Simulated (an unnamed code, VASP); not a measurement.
# Cross-check of PbS between VASP and the unnamed code, part 3 of 3

One calculation is typed for both programs; each brings its own data sets. How far apart do they land? The cell is taken from a series of runs on this material, whose earlier steps may have relaxed, scaled, displaced or heated it; both programs get it as it stands.

VASP 6.6.1 and the unnamed code.

So far: Set-up; the unnamed code: zone-centre phonons, PBEsol; VASP: zone-centre phonons, PBEsol.

### Step 3. VASP: zone-centre phonons, PBEsol (continued)

Level of this step: PBEsol; plane waves and PAW (Pb_d, S) (VASP).

Numbers of over 12 decimals in the logs are rounded to 6 here.

From OUTCAR (step 3):

```text
ion  position               nearest neighbor table
   1  0.000  0.000  0.221-   4 2.66   3 2.95   3 2.95   3 2.95   3 2.95   2 4.07   2 4.07   2 4.07
                             2 4.07
   2  0.500  0.500  0.316-   3 2.66   4 2.95   4 2.95   4 2.95   4 2.95   1 4.07   1 4.07   1 4.07
                             1 4.07
   3  0.500  0.500  0.226-   2 2.66   1 2.95   1 2.95   1 2.95   1 2.95
   4  0.000  0.000  0.311-   1 2.66   2 2.95   2 2.95   2 2.95   2 2.95

  LATTYP: Found a simple tetragonal cell.
 ALAT       =     4.1680408634
 C/A-ratio  =     7.1352490377

 Subroutine GETGRP returns: Found 16 space group operations
 (whereof  8 operations were pure point group operations)

The static configuration has the point symmetry C_4v.
 The point group associated with its full space group is D_4h.

 Found     15 irreducible k-points:

   k-points           NKPTS =     15   k-points in BZ     NKDIM =     15   number of bands    NBANDS=     26

   dimension x,y,z NGX =    30 NGY =   30 NGZ =  224
   dimension x,y,z NGXF=    60 NGYF=   60 NGZF=  448

   ENCUT  =  500.0 eV  36.75 Ry    6.06 a.u.   7.60  7.60 54.22*2*pi/ulx,y,z

   NELECT =      40.0000    total number of electrons

 k-points in reciprocal lattice and weights: Automatic mesh
   0.00000000  0.00000000  0.00000000       0.016
   0.12500000  0.00000000  0.00000000       0.062
   0.25000000  0.00000000  0.00000000       0.062
   0.37500000  0.00000000  0.00000000       0.062
   0.50000000  0.00000000  0.00000000       0.031
   0.12500000  0.12500000  0.00000000       0.062
   0.25000000  0.12500000  0.00000000       0.125
   0.37500000  0.12500000  0.00000000       0.125
   0.50000000  0.12500000  0.00000000       0.062
[...]
0.50000000  0.37500000  0.00000000       0.062
   0.50000000  0.50000000  0.00000000       0.016

 average (electrostatic) potential at core
       1 -98.9718       2 -98.9718       3 -93.1049       4 -93.1050

  Total       -0.0187093     -0.0187093     -0.0546141      0.0000000      0.0000000      0.0000000
  in kB       -0.0580180     -0.0580180     -0.1693597      0.0000000      0.0000000      0.0000000
  external PRESSURE =      -0.0951319 kB  Pullay stress =       0.0000000 kB

  energy-cutoff  :      500.00
  volume of cell :      516.66
      direct lattice vectors                 reciprocal lattice vectors
     2.947249959  2.947249959  0.000000000     0.169649676  0.169649676  0.000000000
    -2.947249959  2.947249959  0.000000000    -0.169649676  0.169649676  0.000000000
     0.000000000  0.000000000 29.740009560     0.000000000  0.000000000  0.033624737

 POSITION                                       TOTAL-FORCE (eV/Angst)
 -----------------------------------------------------------------------------------
      0.00000      0.00000      6.58217         0.000000      0.000000      0.004382
      0.00000      2.94725      9.38783        -0.000000     -0.000000     -0.004382
      0.00000      2.94725      6.72532         0.000000      0.000000     -0.002177
      0.00000      0.00000      9.24468        -0.000000     -0.000000      0.002177
 -----------------------------------------------------------------------------------
    total drift:                               -0.000000      0.000000     -0.000024

 MACROSCOPIC STATIC DIELECTRIC TENSOR (including local field effects in DFT)
 ------------------------------------------------------
           3.895258     0.000000     0.000000
           0.000000     3.895258     0.000000
           0.000000     0.000000     1.217589
 ------------------------------------------------------

 PIEZOELECTRIC TENSOR (including local field effects)  for field in x, y, z        (C/m^2)
          XX          YY          ZZ          XY          YZ          ZX
  --------------------------------------------------------------------------------
  x    -0.00000     0.00000     0.00000     0.00000     0.00000     0.00000
  y     0.00000    -0.00000     0.00000     0.00000     0.00000     0.00000
  z    -0.00000    -0.00000     0.00000     0.00000    -0.00000     0.00000

 BORN EFFECTIVE CHARGES (including local field effects) (in |e|, cummulative output)
 ---------------------------------------------------------------------------------
 ion    1
    1     4.56144     0.00000     0.00000
    2     0.00000     4.56144     0.00000
    3     0.00000     0.00000     0.34048
 ion    2
    1     4.56144     0.00000    -0.00000
    2     0.00000     4.56144    -0.00000
    3     0.00000    -0.00000     0.34048
 ion    3
    1    -4.56144     0.00000     0.00000
    2     0.00000    -4.56144     0.00000
    3    -0.00000    -0.00000    -0.34048
 ion    4
    1    -4.56144     0.00000     0.00000
    2     0.00000    -4.56144    -0.00000
    3    -0.00000    -0.00000    -0.34048

 Eigenvectors and eigenvalues of the dynamical matrix
 ----------------------------------------------------

   1 f  =    8.001959 THz    50.277789 2PiTHz  266.916608 cm-1    33.093427 meV
             X         Y         Z           dx          dy          dz
      0.000000  0.000000  6.582168    -0.000000    0.000000   -0.259149
      0.000000  2.947250  9.387832     0.000000   -0.000000   -0.259149
      0.000000  2.947250  6.725321     0.000000   -0.000000    0.657907
      0.000000  0.000000  9.244679    -0.000000    0.000000    0.657907

   2 f  =    6.359275 THz    39.956501 2PiTHz  212.122567 cm-1    26.299835 meV
             X         Y         Z           dx          dy          dz
      0.000000  0.000000  6.582168    -0.000000    0.000000    0.245075
      0.000000  2.947250  9.387832     0.000000   -0.000000   -0.245075
      0.000000  2.947250  6.725321     0.000000   -0.000000    0.663278
      0.000000  0.000000  9.244679    -0.000000    0.000000   -0.663278

   3 f  =    4.653760 THz    29.240438 2PiTHz  155.232735 cm-1    19.246398 meV
             X         Y         Z           dx          dy          dz
      0.000000  0.000000  6.582168     0.008660   -0.067143    0.000000
      0.000000  2.947250  9.387832    -0.008660    0.067143   -0.000000
      0.000000  2.947250  6.725321    -0.090033    0.698077    0.000000
      0.000000  0.000000  9.244679     0.090033   -0.698077   -0.000000

   4 f  =    4.653760 THz    29.240438 2PiTHz  155.232735 cm-1    19.246398 meV
             X         Y         Z           dx          dy          dz
      0.000000  0.000000  6.582168     0.067143    0.008660   -0.000000
      0.000000  2.947250  9.387832    -0.067143   -0.008660    0.000000
      0.000000  2.947250  6.725321    -0.698077   -0.090033    0.000000
      0.000000  0.000000  9.244679     0.698077    0.090033   -0.000000

   5 f  =    1.970446 THz    12.380680 2PiTHz   65.727019 cm-1     8.149108 meV
             X         Y         Z           dx          dy          dz
      0.000000  0.000000  6.582168     0.157842    0.205309    0.000000
      0.000000  2.947250  9.387832     0.157842    0.205309   -0.000000
      0.000000  2.947250  6.725321    -0.401035   -0.521637   -0.000000
      0.000000  0.000000  9.244679    -0.401035   -0.521637    0.000000

   6 f  =    1.970446 THz    12.380680 2PiTHz   65.727019 cm-1     8.149108 meV
             X         Y         Z           dx          dy          dz
      0.000000  0.000000  6.582168     0.205309   -0.157842   -0.000000
      0.000000  2.947250  9.387832     0.205309   -0.157842    0.000000
      0.000000  2.947250  6.725321    -0.521637    0.401035    0.000000
      0.000000  0.000000  9.244679    -0.521637    0.401035   -0.000000

   7 f  =    1.836828 THz    11.541132 2PiTHz   61.269992 cm-1     7.596507 meV
             X         Y         Z           dx          dy          dz
      0.000000  0.000000  6.582168    -0.000000   -0.000000    0.663278
      0.000000  2.947250  9.387832    -0.000000   -0.000000   -0.663278
      0.000000  2.947250  6.725321     0.000000    0.000000   -0.245075
      0.000000  0.000000  9.244679     0.000000    0.000000    0.245075

   8 f  =    1.123708 THz     7.060465 2PiTHz   37.482860 cm-1     4.647280 meV
             X         Y         Z           dx          dy          dz
      0.000000  0.000000  6.582168     0.446914    0.543769    0.000000
      0.000000  2.947250  9.387832    -0.446914   -0.543769    0.000000
      0.000000  2.947250  6.725321     0.042985    0.052301    0.000000
      0.000000  0.000000  9.244679    -0.042985   -0.052301    0.000000

   9 f  =    1.123708 THz     7.060465 2PiTHz   37.482860 cm-1     4.647280 meV
             X         Y         Z           dx          dy          dz
      0.000000  0.000000  6.582168     0.543769   -0.446914    0.000000
      0.000000  2.947250  9.387832    -0.543769    0.446914    0.000000
      0.000000  2.947250  6.725321     0.052301   -0.042985    0.000000
      0.000000  0.000000  9.244679    -0.052301    0.042985    0.000000

  10 f/i=    0.000329 THz     0.002065 2PiTHz    0.010963 cm-1     0.001359 meV
             X         Y         Z           dx          dy          dz
      0.000000  0.000000  6.582168     0.657466   -0.025937   -0.000000
      0.000000  2.947250  9.387832     0.657466   -0.025937   -0.000000
      0.000000  2.947250  6.725321     0.258770   -0.010208   -0.000000
      0.000000  0.000000  9.244679     0.258770   -0.010208   -0.000000

  11 f/i=    0.000329 THz     0.002065 2PiTHz    0.010963 cm-1     0.001359 meV
             X         Y         Z           dx          dy          dz
      0.000000  0.000000  6.582168    -0.025937   -0.657466   -0.000000
      0.000000  2.947250  9.387832    -0.025937   -0.657466   -0.000000
      0.000000  2.947250  6.725321    -0.010208   -0.258770   -0.000000
      0.000000  0.000000  9.244679    -0.010208   -0.258770   -0.000000

  12 f/i=    0.003505 THz     0.022021 2PiTHz    0.116905 cm-1     0.014494 meV
             X         Y         Z           dx          dy          dz
      0.000000  0.000000  6.582168     0.000000   -0.000000    0.657907
      0.000000  2.947250  9.387832     0.000000   -0.000000    0.657907
      0.000000  2.947250  6.725321     0.000000   -0.000000    0.259149
      0.000000  0.000000  9.244679     0.000000   -0.000000    0.259149

 MACROSCOPIC STATIC DIELECTRIC TENSOR IONIC CONTRIBUTION
 ------------------------------------------------------
          33.026199     0.000000    -0.000000
           0.000000    33.026199    -0.000000
          -0.000000    -0.000000     0.011151
 ------------------------------------------------------

 ELASTIC MODULI CONTR FROM IONIC RELAXATION (kBar)
 Direction    XX          YY          ZZ          XY          YZ          ZX
 --------------------------------------------------------------------------------
 XX         -18.7563    -18.7563    -38.3044      0.0000     -0.0000     -0.0000
 YY         -18.7563    -18.7563    -38.3044      0.0000     -0.0000     -0.0000
 ZZ         -38.3044    -38.3044   -218.1907      0.0000     -0.0000     -0.0000
 XY           0.0000      0.0000      0.0000      0.0000      0.0000      0.0000
 YZ          -0.0000     -0.0000     -0.0000      0.0000    -24.1304     -0.0000
 ZX          -0.0000     -0.0000     -0.0000      0.0000     -0.0000    -27.7188
 --------------------------------------------------------------------------------

 PIEZOELECTRIC TENSOR IONIC CONTR  for field in x, y, z        (C/m^2)
          XX          YY          ZZ          XY          YZ          ZX
  --------------------------------------------------------------------------------
  x     0.00000     0.00000     0.00000     0.00000    -0.00000    -0.00000
  y     0.00000     0.00000     0.00000     0.00000     0.00000     0.00000
  z    -0.00000    -0.00000     0.00000     0.00000    -0.00000    -0.00000
```

### Step 4. Comparison

Known differences besides the potentials themselves: fixed occupations in the unnamed code, narrow Gaussian smearing in VASP; the unnamed code cuts the interaction across the vacuum, VASP repeats the sheet without a dipole correction; VASP's response is taken on the typed mesh, the unnamed code refines its own for the field response alone; the cutoff is 420 eV in the unnamed code and 500 eV in VASP; the unnamed code makes its cores anew for this functional, VASP keeps those of its PBE data sets. Total energies have different zeros and are not compared.

Both answers:

| quantity | unnamed code | VASP | difference |
| --- | --- | --- | --- |
| optical mode 1 to 2 (cm⁻¹) | 37.0 | 37.5 | -0.5 |
| optical mode 3 (cm⁻¹) | 60.9 | 61.3 | -0.65 % |
| optical mode 4 to 5 (cm⁻¹) | 64.5 | 65.7 | -1.87 % |
| optical mode 6 to 7 (cm⁻¹) | 152.8 | 155.2 | -1.54 % |
| optical mode 8 (cm⁻¹) | 212.1 | 212.1 | -0.01 % |
| optical mode 9 (cm⁻¹) | 267.6 | 266.9 | +0.24 % |

Not compared: the dielectric constant (it scales with the vacuum, whose height the programs need not share). Modes are paired by rising frequency, not by their patterns, so a pair may set unlike modes beside each other; they are those without the splitting of longitudinal modes. Where the cell holds vacuum, a pressure given here is an average over it and none of the material.

### Step 5. Outcome

| Item | Value |
| --- | --- |
| r.m.s. difference of the optical zone-centre modes, each program's sorted by frequency (zone-centre phonons, PBEsol) | 1.3 cm⁻¹ |
| difference in optical mode 4 to 5 (zone-centre phonons, PBEsol) | -1.9 % |

In words: The r.m.s. difference of the optical zone-centre modes, each program's sorted by frequency is 1.3 cm⁻¹ (zone-centre phonons, PBEsol). Among the rows given in per cent, the largest difference of the zone-centre phonons, PBEsol pair is in optical mode 4 to 5, -1.9 %. How closely two codes agree says nothing of how well the functional describes the real material.

Run times and hardware (PBEsol, PbS, 4 atoms, k-mesh 8×8×1), on shared hosts:

| program | run | cutoff | hardware | wall time |
| --- | --- | --- | --- | --- |
| VASP | DFPT phonons and dielectric response | 500 eV | 2 MPI ranks of Intel Xeon Platinum 8488C (Sapphire Rapids) | not given |
| unnamed code | DFPT phonons | 420 eV | 8 threads of Arm Neoverse N1 | 2.4 min |

[Lines on the potential files, build, host, timing and source positions are cut from VASP's logs without a mark.]

[Logs are printed without paths, hosts, clocks, repeated set-up lines and the standing remarks that a program may print on its own settings, such as how far it seeks lower states.]

[Hosts, paths, dates, database ids (printed as entryN), source tags and the programs' standing remarks are cut or masked in the printed files.]

[VASP runs that did not converge can be left out without a line of their own.]
